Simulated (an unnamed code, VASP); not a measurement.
## Cross-check of Cu16CO (Cu(111)) between VASP and the unnamed code

One calculation is typed for both programs; each brings its own data sets and cutoff. How far apart do they land?

Program: the unnamed code. Level of theory: plane waves, with VASP 6.6.1 beside it; single point at PBE. Results are calculated unless marked as measured.

### Step 1. The starting structure

The cell holds 18 atoms: 16 Cu, 1 C and 1 O. Its edges and angles: a = 5.142 Å, b = 5.142 Å, c = 21.298 Å, α = 90.0°, β = 90.0°, γ = 60.0°. It derives from Cu. As first built, before any earlier steps moved the atoms (in the runner's words): 1 CO over ontop sites of a 2 x 2 cell of Cu(111). Vacuum lies along c.

### Step 2. The unnamed code: single point, PBE

The unnamed code runs on its default PAW (the set named soft_2) files.

With cell and atoms fixed, the geometry can't cause a difference; cores, projectors, grids and the points listed under the comparison can.

Contents of input.yaml:

```yaml
crystal:
  lattice:
    - [5.1420389737, 0.0, 0.0]
    - [2.5710194868, 4.4531363784, 0.0]
    - [0.0, 0.0, 21.2976858615]
  atoms:
    - { symbol: Cu, position: [0.0, 0.0, 0.35215094] }
    - { symbol: Cu, position: [0.5, 0.0, 0.35215094] }
    - { symbol: Cu, position: [0.0, 0.5, 0.35215094] }
    - { symbol: Cu, position: [0.5, 0.5, 0.35215094] }
    - { symbol: Cu, position: [0.16666667, 0.16666667, 0.45071698] }
    - { symbol: Cu, position: [0.66666667, 0.16666667, 0.45071698] }
    - { symbol: Cu, position: [0.16666667, 0.66666667, 0.45071698] }
    - { symbol: Cu, position: [0.66666667, 0.66666667, 0.45071698] }
    - { symbol: Cu, position: [0.8351853611, 0.3296292679, 0.5477924771] }
    - { symbol: Cu, position: [0.33333333, 0.33333333, 0.5469812143] }
    - { symbol: Cu, position: [0.8351853611, 0.8351853611, 0.5477924771] }
    - { symbol: Cu, position: [0.3296292679, 0.8351853611, 0.5477924771] }
    - { symbol: Cu, position: [0.0, 0.0, 0.6493895387] }
    - { symbol: Cu, position: [0.4996354327, 0.0007291347, 0.6426442623] }
    - { symbol: Cu, position: [0.0007291347, 0.4996354327, 0.6426442623] }
    - { symbol: Cu, position: [0.4996354327, 0.4996354327, 0.6426442623] }
    - { symbol: C, position: [0.0, 0.0, 0.736380518] }
    - { symbol: O, position: [0.0, 0.0, 0.7907167643] }
hamiltonian:
  xc: pbe
  pseudopotentials: { kind: paw }
kpoints:
  mp_grid: { grid: [6, 6, 1] }
scf:
  occupations: { method: methfessel_paxton, width: 0.15 }
  n_extra_bands: 8
efield:
  axis: 3
  dipole_correction: true
  ramp_width: 0.04
output:
  forces: true
  eigenvalues: true
  write_density: true
  write_potential: true
  elf: true
  volumetric_format: npy
```

On the command line:

```sh
> dft run input.yaml --threads 8 --pin off --max-ram 18432MiB --backend cpu --events-out ev --progress --plain --runs-dir out
```

Numbers of over 12 decimals in the logs are rounded to 6 here.

What it wrote:

```text
scf.n_extra_bands = 8 over 157 filled bands (N_el = 314.0): the run solves 165 bands
Engine: dft, aarch64-unknown-linux-gnu
Pseudopotentials: kind: paw
Pseudopotential: Cu, paw, valence charge 19, recommended cutoff 420 eV (normal), Cu.paw
Pseudopotential: C, paw, valence charge 4, recommended cutoff 420 eV (normal), C.paw
Pseudopotential: O, paw, valence charge 6, recommended cutoff 420 eV (normal), O.paw
Functional definition: PBE
  parameter kappa = 0.804
  parameter beta = 0.066725
  exchange = pbe_x(kappa = kappa, mu = beta*pi^2/3)
  correlation = pbe_c(beta = beta)
Crystal: 18 atoms, lattice volume = 487.679 Å³
Basis set: ecut = 420 eV, 9605 PW (Γ), exchange–correlation on 72×72×288 points (8 copies of the dense FFT grid, shifted against one another)
Bands: 165, of which v1, the nominal top of the filled ones, is band 157 counted from 1 (156 counted from 0)
Symmetry: 6 space group operations
Space group: P3m1 (ITA 156), of the structure as read, at distance tolerance 7.9e-5 Å
k-points: 7 of 36 (time reversal used)
Non-local potential: Cu, projectors of the file, l = 0: 3, l = 1: 2, l = 2: 3, l = 3: 1
Non-local potential: C, projectors of the file, l = 0: 2, l = 1: 2, l = 2: 1
Non-local potential: O, projectors of the file, l = 0: 2, l = 1: 2, l = 2: 1
PAW form: soft (Blöchl's): semilocal exchange-correlation on the pseudo side does not see the compensation charge
PAW one-centre angular grid: Cu, 590 points (default); XC on 64 Gauss nodes
PAW one-centre angular grid: C, 110 points (default); XC on 64 Gauss nodes
PAW one-centre angular grid: O, 110 points (default); XC on 64 Gauss nodes
Initial density: superposition of atomic densities (neutral atoms: chi_scale 0, normalization atom), corrected by the library's trained network
Initial wavefunctions: pseudopotential atomic-orbital guess
Functional: x = pbe(κ = 0.804, μ = 0.219515), c = pbe(β = 0.066725)
SCF iter   1: F=—  HF=-106816.334672 eV  |F-HF|=—  |Δ(HF+E_count)|=         —  Δρ=4.53e-3  dr2=5.03e-1  ethr=1.77e-3  p=-0.103 e·Å  D=-3.82e-2 V/Å  ΔV_dip=0.81 eV  dr2_dipole=3.62e-1  V_vac-E_F(+/−)=5.46/4.65 eV  ⟨swp⟩=6.0  Hψ=4733  notcnv=0
efield: sawtooth ramp at fractional position 0.0514 (placed from the atoms, in the widest stretch of the axis that holds none; the zero of the levels goes with the place), width 0.0400; the density the first Hamiltonian is built on has a dipole p = -0.103 e·Å; the dipole correction subtracts the counter field D = -3.82e-2 V/Å, which shifts the + side's vacuum level by +0.81 eV against the − side's; the planar-averaged density in the ramp window peaks in size at 1.3e-4 e/Å³
preconditioner: auto → LDOS  [insulator: Δε(μ)=0.318 eV  Ē_g=4.791 eV  σ=0.150 eV  W_gap=0.75  n_scr=136 (ndim 8)  ℏωp=22.9 eV  f_vac=0.532  D(μ)=1.56/eV (n_scr^D=4)  ε∞_Penn≈23.9  β→1.0]
SCF iter   2: F=—  HF=-106816.534733 eV  |F-HF|=—  |Δ(HF+E_count)|=   2.00e-1  S|Δr|=    0.00e0  Δρ=1.20e-2  dr2=5.50e0  ethr=1.60e-4  p=0.082 e·Å  D=3.03e-2 V/Å  ΔV_dip=-0.64 eV  dr2_dipole=2.61e0  V_vac-E_F(+/−)=4.35/4.99 eV  ⟨swp⟩=2.0  Hψ=2166  notcnv=0  defer=6
SCF iter   3: F=—  HF=-106816.337971 eV  |F-HF|=—  |Δ(HF+E_count)|=   1.97e-1  S|Δr|=    0.00e0  Δρ=3.56e-3  dr2=3.57e-1  ethr=1.60e-4  p=0.018 e·Å  D=6.72e-3 V/Å  ΔV_dip=-0.14 eV  dr2_dipole=8.99e-2  V_vac-E_F(+/−)=4.72/4.86 eV  ⟨swp⟩=2.1  Hψ=2134  notcnv=0
SCF iter   4: F=—  HF=-106816.325540 eV  |F-HF|=—  |Δ(HF+E_count)|=   1.24e-2  S|Δr|=    0.00e0  Δρ=2.38e-3  dr2=2.30e-2  ethr=1.14e-4  p=0.001 e·Å  D=3.75e-4 V/Å  ΔV_dip=-0.01 eV  dr2_dipole=9.04e-6  V_vac-E_F(+/−)=4.81/4.82 eV  ⟨swp⟩=2.0  Hψ=1416  notcnv=0  defer=1
SCF iter   5: F=—  HF=-106816.322361 eV  |F-HF|=—  |Δ(HF+E_count)|=   3.18e-3  S|Δr|=    0.00e0  Δρ=4.96e-4  dr2=1.56e-3  ethr=7.32e-6  p=0.005 e·Å  D=1.83e-3 V/Å  ΔV_dip=-0.04 eV  dr2_dipole=2.15e-4  V_vac-E_F(+/−)=4.78/4.82 eV  ⟨swp⟩=2.0  Hψ=1839  notcnv=0  defer=1
SCF iter   6: F=—  HF=-106816.322172 eV  |F-HF|=—  |Δ(HF+E_count)|=   1.90e-4  S|Δr|=    0.00e0  Δρ=1.34e-4  dr2=6.67e-5  ethr=4.96e-7  p=0.008 e·Å  D=3.13e-3 V/Å  ΔV_dip=-0.07 eV  dr2_dipole=4.89e-10  V_vac-E_F(+/−)=4.77/4.83 eV  ⟨swp⟩=2.6  Hψ=1795  notcnv=0  defer=1
SCF iter   7: F=—  HF=-106816.322261 eV  |F-HF|=—  |Δ(HF+E_count)|=   8.91e-5  S|Δr|=    0.00e0  Δρ=1.47e-4  dr2=1.04e-4  ethr=2.12e-8  p=0.009 e·Å  D=3.50e-3 V/Å  ΔV_dip=-0.07 eV  dr2_dipole=9.79e-6  V_vac-E_F(+/−)=4.76/4.84 eV  ⟨swp⟩=2.6  Hψ=2301  notcnv=0
SCF iter   8: F=—  HF=-106816.322256 eV  |F-HF|=—  |Δ(HF+E_count)|=   4.93e-6  S|Δr|=    0.00e0  Δρ=4.83e-5  dr2=8.82e-6  ethr=2.12e-8  p=0.009 e·Å  D=3.51e-3 V/Å  ΔV_dip=-0.07 eV  dr2_dipole=8.65e-8  V_vac-E_F(+/−)=4.76/4.84 eV  ⟨swp⟩=2.0  Hψ=1781  notcnv=0
SCF iter   9: F=—  HF=-106816.322256 eV  |F-HF|=—  |Δ(HF+E_count)|=   4.63e-7  S|Δr|=    0.00e0  Δρ=2.60e-5  dr2=2.73e-6  ethr=2.81e-9  p=0.009 e·Å  D=3.51e-3 V/Å  ΔV_dip=-0.07 eV  dr2_dipole=1.12e-7  V_vac-E_F(+/−)=4.76/4.84 eV  ⟨swp⟩=2.1  Hψ=1879  notcnv=0
SCF iter  10: F=—  HF=-106816.322257 eV  |F-HF|=—  |Δ(HF+E_count)|=   3.18e-7  S|Δr|=    0.00e0  Δρ=1.20e-5  dr2=6.48e-7  ethr=8.71e-10  p=0.010 e·Å  D=3.53e-3 V/Å  ΔV_dip=-0.08 eV  dr2_dipole=2.09e-8  V_vac-E_F(+/−)=4.76/4.84 eV  ⟨swp⟩=2.0  Hψ=1851  notcnv=0
SCF iter  11: F=—  HF=-106816.322257 eV  |F-HF|=—  |Δ(HF+E_count)|=   2.24e-7  S|Δr|=    0.00e0  Δρ=5.26e-6  dr2=1.25e-7  ethr=2.07e-10  p=0.010 e·Å  D=3.53e-3 V/Å  ΔV_dip=-0.08 eV  dr2_dipole=1.25e-8  V_vac-E_F(+/−)=4.76/4.84 eV  ⟨swp⟩=2.0  Hψ=1785  notcnv=0
SCF iter  12: F=-106816.322257 eV  HF=-106816.322257 eV  |F-HF|=2.54e-8  |Δ(HF+E_count)|=   2.88e-7  S|Δr|=    0.00e0  Δρ=3.33e-6  dr2=6.73e-8  ethr=3.18e-11  p=0.010 e·Å  D=3.53e-3 V/Å  ΔV_dip=-0.08 eV  dr2_dipole=4.16e-9  V_vac-E_F(+/−)=4.76/4.84 eV  ⟨swp⟩=14.7  Hψ=9886  notcnv=0
WARN: efield: at this solve's end the planar-averaged density reaches 3.49e-5 e/Å³ inside the ramp window [0.0045, 0.1384] (bound 1e-5 e/Å³), and -2.41e-5 e/Å³ on another of its planes; by the running means of the window's planes the mean density over a ramp is at most 1.82e-5 e/Å³, which is held to the bound (the quickstart, § The vacuum guard, A window that rings); the window's nearer edge stands 4.55 Å from this s [...]
SCF 1 converged in 12 iterations: F = -106816.322257 eV  dr2 = 6.73e-8
  greatest PAW one-centre occupation: 1.000 electrons in one spin orbital (limit 2), on the Cu atom at site 14 (counted from 0), in its partial waves of l = 0
WARN: The output density's exchange-correlation potential varies sharply where the density is thin. Do not read a vacuum level from v_tot or v_xc, or from such a field of the output density. On a cell that repeats whose density bears no net charge and no dipole along the vacuum's axis use v_es (v_loc + v_h of the components); under efield.dipole_correction with no amplitude use v_es + v_field, which holds any externa [...]
SCF converged after 12 iterations
Stability not checked: this state was not tested for a lower state beside it, because cold or Methfessel-Paxton smearing, or corrected tetrahedra, fill the levels in a way that the test cannot read (fill_not_monotonic; see scf.lower_state_search)
Free energy (F): -106816.322257 eV
Harris-Foulkes:  -106816.322257 eV  (|F-HF|=2.54e-8)
Internal energy: -106816.340864 eV  (E = F + TS)
E sigma→0 (E₀):  -106816.326909 eV
Entropy (-TS):   0.018607 eV (1.034 meV/atom)
Fermi energy:    4.069324 eV
Dipole field:    D = 0.003473 V/Å  (p = 0.009361 e·Å, saw-weighted, corrected)
Work function:   Φ+ = 4.7653 eV   Φ− = 4.8392 eV
Levels:          The Fermi level and band energies are counted from a zero that moves with the ramp; work functions are not
Vacuum region:   at the solve's end the planar-averaged density reaches 3.49e-5 e/Å³ inside the ramp window [0.0045, 0.1384] (bound 1e-5 e/Å³), and -2.41e-5 e/Å³ on another of its planes; by the running means of the window's planes the mean density over a ramp is at most 1.82e-5 e/Å³, which is held to the bound (the quickstart, § The vacuum guard, A window that rings)
--- Per-component energies (eV) ---
  E_band       = -9631.351907
  E_kinetic    = 5048.242350
  E_local      = -556839.358421  (includes V_loc(G=0)·N_el)
  E_nonlocal   = 6329.633611
  E_hartree    = 272556.447344
  E_xc         = -1542.198339
  E_vxc        = -1985.405896  (∫ρ·V_xc dr)
  E_paw        = -26877.659129  (= ΣΔE_a)
  E_vpaw       = -7298.891386  (= ΣTr[D̂ρ^β])
  E_aug_tail   = 0.006680  (compensation charges beyond the density's cutoff)
  E_efield     = 0.000016  (sawtooth field / dipole correction)
  E_vefield    = 1.489627  (∫n·V_field dr)
  E_ewald      = 194508.545023
  E_smearing   = 0.018607  (= −TS)
  E_closure    = -0.000000  (closes the sum)
  Σ components = -106816.322257   (vs F -106816.322257, Δ=0.00e0)
--- Forces (eV/Å), atoms counted from 1 ---
  atom   1  Cu    -0.00000000     0.00000000     0.13644467
  atom   2  Cu    -0.00000000     0.02221337     0.07707825
  atom   3  Cu     0.01923734    -0.01110669     0.07707825
  atom   4  Cu    -0.01923734    -0.01110669     0.07707825
  atom   5  Cu     0.01352046     0.00780604    -0.13971830
  atom   6  Cu    -0.01352046     0.00780604    -0.13971830
  atom   7  Cu     0.00000000    -0.01561208    -0.13971830
  atom   8  Cu    -0.00000000     0.00000000     0.00930570
  atom   9  Cu     0.00000000    -0.01662558     0.02603774
  atom  10  Cu    -0.00000000    -0.00000000     0.01800840
  atom  11  Cu     0.01439818     0.00831279     0.02603774
  atom  12  Cu    -0.01439818     0.00831279     0.02603774
  atom  13  Cu     0.00000000     0.00000000     0.06238086
  atom  14  Cu     0.00000000    -0.00306064    -0.02990410
  atom  15  Cu    -0.00265059     0.00153032    -0.02990410
  atom  16  Cu     0.00265059     0.00153032    -0.02990410
  atom  17  C     -0.00000000     0.00000000     0.78926864
  atom  18  O      0.00000000     0.00000000    -0.81587251
  max |Σ_I F_I| component: 1.65e-5 eV/Å
--- Band table (eV; the first three rows and the last of 7) ---
  k-point 0: bands = [... 153 lower, 3.6814, 3.6814, 3.8102, 4.5491, 4.5491, 4.8229, 5.0453, 5.1508, ... 4 higher]
  k-point 1: bands = [... 153 lower, 3.3857, 3.7430, 3.8137, 3.8706, 4.3801, 4.4102, 4.6250, 5.2290, ... 4 higher]
  k-point 2: bands = [... 153 lower, 2.8826, 3.6626, 3.8974, 3.9070, 4.3454, 4.3526, 4.6303, 5.4051, ... 4 higher]
  k-point 6: bands = [... 153 lower, 2.5148, 2.7113, 3.3623, 3.3937, 3.9132, 5.1515, 5.1617, 6.3216, ... 4 higher]
```

The job ended after 27 s (8 threads of Arm Neoverse N1, shared host; peak memory 2.7 GiB; 3.4 min of CPU time).

In the SCF lines HF is the Harris–Foulkes energy and dr2 the Hartree energy of the density residual, in eV; the loop may stop once dr2 is under the threshold and the program's other checks hold. Hψ counts applications of the Hamiltonian.

(Part 1 of 2 ends here.)

[Lines on the potential files, build, host, timing and source positions are cut from VASP's logs without a mark.]

[Logs are printed without paths, hosts, clocks, repeated set-up lines and the standing remarks that a program may print on its own settings, such as how far it seeks lower states.]

[Hosts, paths, dates, database ids (printed as entryN), source tags and the programs' standing remarks are cut or masked in the printed files.]
